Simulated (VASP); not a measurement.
Here is a VASP 6.6.1 calculation.

File INCAR:

```
SYSTEM = GaF
  PREC = Accurate
  ENCUT = 580
  EDIFF = 1E-7
  ISMEAR = -1
  SIGMA = 0.05
  LREAL = .FALSE.
  LASPH = .TRUE.
  NELM = 100
  ALGO = Normal
  ISIF = 3
  LWAVE = .FALSE.
  LCHARG = .FALSE.
  GGA = PE
  IBRION = 2
  NSW = 60
  EDIFFG = -0.01
```

File KPOINTS:

```
regular mesh
0
G
  9 9 9
  0 0 0
```

Contents of POSCAR:

```
GaF
1.0
    0.0000000000      2.5769602800      2.5769602800
    2.5769602800      0.0000000000      2.5769602800
    2.5769602800      2.5769602800      0.0000000000
Ga F
1 1
Direct
    0.2500000000      0.2500000000      0.2500000000
    0.0000000000      0.0000000000      0.0000000000
```

Potentials or basis: VASP PAW PBE potentials, release 64 (Ga, F).

Run with:

```sh
$ cat potpaw_PBE.64/Ga/POTCAR potpaw_PBE.64/F/POTCAR > POTCAR
$ mpirun -np 1 vasp_std > vasp.out
```

Task: Predict the relaxed volume.

Result: 22.29 Å³/atom.

Task: What does it give for the space group after relaxing (to 0.05 Å)?

Result: F-43m (No. 216).

Task: Estimate the relaxed cell.

Result: a = 3.980 Å, b = 3.980 Å, c = 3.980 Å, α = 60.00°, β = 60.00°, γ = 60.00°.

Task: Estimate the band gap on the k mesh.

Result: 2.29 eV, indirect (least direct gap 2.31 eV).

Final structure:
```xyz
2
Lattice="0.0000 2.8145 2.8145 2.8145 0.0000 2.8145 2.8145 2.8145 0.0000" Properties=species:S:1:pos:R:3 pbc="T T T"
Ga    1.4072    1.4072    1.4072
F     0.0000    0.0000    0.0000
```

Caveat: the volume moved by over 15 % at a fixed basis, so the end points are rough; an odd mesh through Γ misses points on the zone boundary, where band edges often lie.

Time and hardware: the PBE cell relaxation behind this (2 atoms in its input) needed 22 s of wall time on one MPI rank of Intel Xeon 6975P-C (Granite Rapids). The host was shared with other jobs, which can slow a run.
